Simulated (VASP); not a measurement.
Output of a VASP run:

**OSZICAR**
```
       N       E                     dE             d eps       ncg     rms          rms(c)
DAV:   1     0.836583041473E+03    0.83658E+03   -0.31570E+04  2432   0.198E+03
DAV:   2     0.589480053144E+02   -0.77764E+03   -0.76032E+03  2438   0.593E+02
DAV:   3    -0.688810851487E+02   -0.12783E+03   -0.12436E+03  3750   0.198E+02
DAV:   4    -0.810178083096E+02   -0.12137E+02   -0.11990E+02  3544   0.597E+01
DAV:   5    -0.817836599410E+02   -0.76585E+00   -0.76393E+00  3810   0.137E+01    0.313E+01
DAV:   6    -0.693247270787E+02    0.12459E+02   -0.10127E+02  3352   0.705E+01    0.106E+01
DAV:   7    -0.690644728273E+02    0.26025E+00   -0.13501E+01  3424   0.202E+01    0.648E+00
DAV:   8    -0.690135017033E+02    0.50971E-01   -0.76673E-01  3422   0.574E+00    0.146E+00
DAV:   9    -0.690135833931E+02   -0.81690E-04   -0.17597E-01  3452   0.215E+00    0.927E-01
DAV:  10    -0.690162804684E+02   -0.26971E-02   -0.23849E-02  3342   0.116E+00    0.321E-01
DAV:  11    -0.690168333914E+02   -0.55292E-03   -0.41402E-03  3676   0.451E-01    0.863E-02
DAV:  12    -0.690168850534E+02   -0.51662E-04   -0.42936E-04  3466   0.200E-01    0.290E-02
DAV:  13    -0.690168715746E+02    0.13479E-04   -0.17239E-04  3546   0.782E-02    0.945E-03
DAV:  14    -0.690168703156E+02    0.12590E-05   -0.13213E-05  2682   0.273E-02    0.307E-03
DAV:  15    -0.690168706204E+02   -0.30486E-06   -0.23269E-06  2164   0.123E-02
   1 F= -.69016871E+02 E0= -.69018110E+02  d E =-.690169E+02
       N       E                     dE             d eps       ncg     rms          rms(c)
DAV:   1    -0.690169064026E+02   -0.36087E-04   -0.28786E-01  3084   0.780E+00    0.414E-01
DAV:   2    -0.690183294984E+02   -0.14231E-02   -0.68789E-02  2766   0.189E+00    0.213E-01
DAV:   3    -0.690179186501E+02    0.41085E-03   -0.46299E-03  3342   0.498E-01    0.949E-02
DAV:   4    -0.690178162156E+02    0.10243E-03   -0.77904E-04  3622   0.176E-01    0.389E-02
DAV:   5    -0.690178264753E+02   -0.10260E-04   -0.17384E-04  3544   0.716E-02    0.220E-02
DAV:   6    -0.690178380450E+02   -0.11570E-04   -0.54250E-05  3466   0.362E-02    0.121E-02
DAV:   7    -0.690178367726E+02    0.12725E-05   -0.17509E-05  2954   0.269E-02    0.262E-03
DAV:   8    -0.690178367636E+02    0.89321E-08   -0.92584E-07  1654   0.906E-03
   2 F= -.69017837E+02 E0= -.69019066E+02  d E =-.966143E-03
```

OUTCAR:
```
------------------------ aborting loop because EDIFF is reached ----------------------------------------
  FORCE on cell =-STRESS in cart. coord.  units (eV):
  Direction    XX          YY          ZZ          XY          YZ          ZX
  --------------------------------------------------------------------------------------
  Total       -0.0389881     -0.0389881      0.0642772      0.0000000      0.0000000      0.0000000
  in kB       -0.6060827     -0.6060829      0.9992101      0.0000000      0.0000000      0.0000000
  external PRESSURE =      -0.0709852 kB  Pullay stress =       0.0000000 kB
  volume of cell :      103.06
      direct lattice vectors                 reciprocal lattice vectors
     2.962516274  0.000000000  0.000000000     0.337550888  0.194885073  0.000000000
    -1.481258137  2.565614663 -0.000000000     0.000000000  0.389770145  0.000000000
     0.000000000  0.000000000 13.559965607    -0.000000000 -0.000000000  0.073746500
  FREE ENERGIE OF THE ION-ELECTRON SYSTEM (eV)
  ---------------------------------------------------
  free  energy   TOTEN  =       -69.0178367636 eV

  energy  without entropy=      -69.0215247348  energy(sigma->0) =      -69.01906609

 reached required accuracy - stopping structural energy minimisation
```
(Selected blocks of OUTCAR.)

### POSCAR
```
Ti2AlN
1
    2.9632304596     0.0000000000     0.0000000000
   -1.4816152298     2.5662331659     0.0000000000
    0.0000000000     0.0000000000    13.5302468362
Ti Al N
4 2 2
Direct
  0.3333330000   0.6666670000   0.0852806407
  0.6666670000   0.3333330000   0.9147193593
  0.6666670000   0.3333330000   0.5852806407
  0.3333330000   0.6666670000   0.4147193593
  0.3333330000   0.6666670000   0.7500000000
  0.6666670000   0.3333330000   0.2500000000
  0.0000000000   0.0000000000   0.0000000000
  0.0000000000   0.0000000000   0.5000000000
```

Question: Write an INCAR and KPOINTS that could have produced this output.

Answer: Several could match; the one computed here: the input of the run itself, PBEsol GGA, plane waves, VASP's PBE PAW potentials (set 64).

INCAR:
```
# general
SYSTEM  = Ti2AlN
PREC    = Accurate
ENCUT   = 520   # plane-wave cut-off (eV)
LREAL   = .FALSE.   # projection in real space or not
LASPH   = .TRUE.   # aspherical one-centre terms

# electronic loop
EDIFF   = 1E-6   # SCF stop (eV)
NELM    = 100   # most electronic steps
ALGO    = Normal
LMAXMIX = 4   # l cut-off of mixed one-centre charges

# smearing
ISMEAR  = 1   # Methfessel-Paxton
SIGMA   = 0.1   # width (eV)

# functional
GGA     = PS   # PBEsol

# ions
IBRION  = 2   # conjugate gradients
NSW     = 60   # most ionic steps
ISIF    = 3
EDIFFG  = -0.02

# output
LWAVE   = .FALSE.
LCHARG  = .FALSE.
```

File KPOINTS:
```
Automatic
0
Gamma
11 11 2
```

POTCAR, in this order: Ti_sv Al N (PBE.64 set). Program: vasp_std.

The structure comes from a computed database's Ti2AlN entry (P6_3/mmc); how it stands against other phases isn't given here. This run relaxes it. Symmetry was kept, so distortions that lower it aren't found. The start is the result of an earlier pass.
